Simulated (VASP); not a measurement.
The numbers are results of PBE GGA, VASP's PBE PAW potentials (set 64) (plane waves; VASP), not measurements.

The input files of a VASP run:

### KPOINTS
```
Automatic mesh
0
G
 8 8 8
```

### POSCAR
```
MgSe
1
    0.0000000000     2.7243032026     2.7243032026
    2.7243032026     0.0000000000     2.7243032026
    2.7243032026     2.7243032026     0.0000000000
Mg Se
1 1
Direct
  0.0000000000   0.0000000000   0.0000000000
  0.5000000000   0.5000000000   0.5000000000
```

**INCAR**
```
! general
SYSTEM =MgSe
PREC   =Accurate
ENCUT  =520   ! plane-wave cut-off (eV)
LREAL  =.FALSE.   ! projection in real space or not
LASPH  =.TRUE.   ! aspherical one-centre terms

! electronic loop
EDIFF  =1E-7   ! SCF stop (eV)
NELM   =100
ALGO   =Normal   ! blocked Davidson
LMAXMIX=4

! smearing
ISMEAR =0   ! Gaussian
SIGMA  =0.05

! functional
GGA    =PE

! ions
ISIF   =2

! output
LWAVE  =.FALSE.
LCHARG =.FALSE.
```

POTCAR, in this order: Mg Se (PBE.64 set). Program: vasp_std.

Output

File OSZICAR:
```
       N       E                     dE             d eps       ncg     rms          rms(c)
DAV:   1     0.237505078036E+02    0.23751E+02   -0.35291E+03   472   0.795E+02
DAV:   2    -0.678813034844E+01   -0.30539E+02   -0.28485E+02   592   0.100E+02
DAV:   3    -0.777850306785E+01   -0.99037E+00   -0.99037E+00   552   0.254E+01
DAV:   4    -0.778182782558E+01   -0.33248E-02   -0.33248E-02   728   0.169E+00
DAV:   5    -0.778183007973E+01   -0.22542E-05   -0.22542E-05   576   0.378E-02    0.299E+00
DAV:   6    -0.752587121684E+01    0.25596E+00   -0.53555E-01   512   0.345E+00    0.191E+00
DAV:   7    -0.748315904342E+01    0.42712E-01   -0.22912E-01   600   0.241E+00    0.941E-01
DAV:   8    -0.748279584473E+01    0.36320E-03   -0.89352E-03   544   0.696E-01    0.202E-01
DAV:   9    -0.748276681829E+01    0.29026E-04   -0.11295E-04   648   0.824E-02    0.120E-01
DAV:  10    -0.748278751664E+01   -0.20698E-04   -0.14923E-04   576   0.702E-02    0.269E-02
DAV:  11    -0.748278240920E+01    0.51074E-05   -0.21397E-05   560   0.229E-02    0.991E-03
DAV:  12    -0.748278250649E+01   -0.97295E-07   -0.19952E-06   624   0.834E-03    0.186E-03
DAV:  13    -0.748278245549E+01    0.51003E-07   -0.18006E-08   384   0.117E-03
   1 F= -.74827825E+01 E0= -.74827825E+01  d E =-.262790E-16
```

File OUTCAR:
```
------------------------ aborting loop because EDIFF is reached ----------------------------------------
  FORCE on cell =-STRESS in cart. coord.  units (eV):
  Direction    XX          YY          ZZ          XY          YZ          ZX
  --------------------------------------------------------------------------------------
  Total        0.5048577      0.5048577      0.5048577      0.0000000      0.0000000     -0.0000000
  in kB       20.0024540     20.0024540     20.0024540      0.0000000      0.0000000     -0.0000000
  external PRESSURE =      20.0024540 kB  Pullay stress =       0.0000000 kB
  volume of cell :       40.44
      direct lattice vectors                 reciprocal lattice vectors
     0.000000000  2.724303203  2.724303203    -0.183533169  0.183533169  0.183533169
     2.724303203  0.000000000  2.724303203     0.183533169 -0.183533169  0.183533169
     2.724303203  2.724303203  0.000000000     0.183533169  0.183533169 -0.183533169
 POSITION                                       TOTAL-FORCE (eV/Angst)
 -----------------------------------------------------------------------------------
      0.00000      0.00000      0.00000         0.000000      0.000000      0.000000
      2.72430      2.72430      2.72430        -0.000000     -0.000000     -0.000000
 -----------------------------------------------------------------------------------
    total drift:                               -0.000000     -0.000000      0.000000
  FREE ENERGIE OF THE ION-ELECTRON SYSTEM (eV)
  ---------------------------------------------------
  free  energy   TOTEN  =        -7.4827824555 eV

  energy  without entropy=       -7.4827824555  energy(sigma->0) =       -7.48278246
```
(Selected blocks of OUTCAR.)

The compound is MgSe in the rock salt structure. This cell is one point of a volume scan, at 0.97 of the reference volume.
